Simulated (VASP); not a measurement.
Calculation: LDA (Ceperley-Alder, Perdew-Zunger), VASP's LDA PAW potentials (set 64) (plane waves; VASP).

VASP input:

INCAR:
```
! general
SYSTEM  = SrSe
PREC    = Accurate
ENCUT   = 520   ! plane-wave cut-off (eV)
LREAL   = F   ! projection in real space or not
LASPH   = T

! electronic loop
EDIFF   = 1E-7
NELM    = 100
ALGO    = Normal   ! blocked Davidson
LMAXMIX = 4   ! l cut-off of mixed one-centre charges

! smearing
ISMEAR  = 0   ! Gaussian
SIGMA   = 0.05   ! width (eV)

! ions
ISIF    = 2

! output
LWAVE   = F
LCHARG  = F
```

### POSCAR
```
SrSe
3.0968480
  0.0000000000   1.0000001585   1.0000001585
  1.0000001585   0.0000000000   1.0000001585
  1.0000001585   1.0000001585   0.0000000000
Sr Se
1 1
Cartesian
  0.0000000000   0.0000000000   0.0000000000
  1.0000001585   1.0000001585   1.0000001585
```

### KPOINTS
```
K-points
0
G
  8 8 8
```

POTCAR, in this order: Sr_sv Se (LDA.64 set). Program: vasp_std.

**Question.** What does the run give for the energy per atom (σ→0), pressure, band gap (on the k-mesh)?

**Answer.** 
```yaml
energy per atom (σ→0): -5.147 eV/atom
band gap (on the k-mesh): 1.95 eV
pressure: -1.39 GPa
```

**OSZICAR**
```
...
DAV:   7    -0.103013192523E+02    0.22069E-01   -0.29957E-01  1024   0.347E+00    0.180E+00
DAV:   8    -0.102934852557E+02    0.78340E-02   -0.49830E-02   848   0.113E+00    0.346E-01
DAV:   9    -0.102935704794E+02   -0.85224E-04   -0.14882E-03   872   0.287E-01    0.134E-01
DAV:  10    -0.102936090504E+02   -0.38571E-04   -0.51206E-05   952   0.587E-02    0.188E-02
DAV:  11    -0.102936111115E+02   -0.20611E-05   -0.10784E-05   972   0.215E-02    0.900E-03
DAV:  12    -0.102936114962E+02   -0.38463E-06   -0.13749E-06   956   0.884E-03    0.656E-03
DAV:  13    -0.102936115250E+02   -0.28856E-07   -0.58851E-08   624   0.235E-03
   1 F= -.10293612E+02 E0= -.10293612E+02  d E =-.692944E-16
```

The compound is SrSe in the rock salt structure. This cell is one point of a volume scan, at 1.03 of the reference volume.
